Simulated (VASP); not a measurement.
All values below come from PBE GGA, VASP's PBE PAW potentials (set 64) (plane waves; VASP). For the first row: Settings: 520 eV cut-off, 8×8×8 Γ-centred mesh, Gaussian smearing of 0.050 eV, potentials Li_sv I.

```csv
system,energy (eV/atom)
LiI (rock salt),-2.9154
Li atom,-0.3004
I atom,-0.1732
```

Atoms are spin-polarised in a large box without symmetry, with the spin fixed by Hund's rule, and may not be in the lowest state of each functional; no zero-point energy is added.  Spin-orbit coupling is left out, which shifts such energies by up to tenths of an eV for the heavy elements here.

Task: What is the cohesive energy per atom of LiI?

Result: The references average (1×(-0.3004) + 1×(-0.1732))/2 = -0.2368 eV, so the cohesive energy is -0.2368 − (-2.9154) = 2.679 eV/atom.
